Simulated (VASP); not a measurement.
VASP runs on Ag (fcc) share one base input (PBE GGA, plane waves, VASP's PBE PAW potentials (set 64)) and change the settings named in each case.

**INCAR**
```
SYSTEM = Ag
PREC = Accurate; ENCUT = 400; LREAL = .FALSE.
LASPH = .TRUE.
EDIFF = 1E-6; NELM = 100; ALGO = Normal
LMAXMIX = 4
ISMEAR = 1; SIGMA = 0.1
GGA = PE
ISIF = 2
LWAVE = .FALSE.; LCHARG = .FALSE.
```

KPOINTS:
```
Automatic mesh
0
Gamma
14 14 14
0 0 0
```

**POSCAR**
```
Ag
1
    0.0000000000     1.9867440000     2.0858840000
    2.0617260000     0.0000000000     2.0858840000
    2.0617260000     1.9867440000     0.0000000000
Ag
1
Direct
  0.0000000000   0.0000000000   0.0000000000
```

POTCAR, in this order: Ag (PBE.64 set). Program: vasp_std.

| change | E(σ→0) (eV/atom) | pressure (GPa) |
|---|---|---|
| base run | -2.7050 | 4.01 |
| ENCUT = 520, POTCAR Ag_pv (PBE.64 set) | -2.6875 | 4.21 |
| ENCUT = 520 | -2.7050 | 4.34 |
| ENCUT = 800 | -2.7048 | 4.38 |
 Energies of different potentials or functionals have different zeros.  The base run's pressure lies -0.38 GPa from that at 800 eV (Pulay error).

Left out are runs that ran out of time, are held back, or changed the cell or the kind of run, fixed moments of cells without a moment, rows past the twelfth, gaps on odd meshes, pressures of charged cells and columns that move by less than the noise.

The compound is Ag in the fcc structure. The cell was not relaxed at this level, it is distorted from the ideal structure.
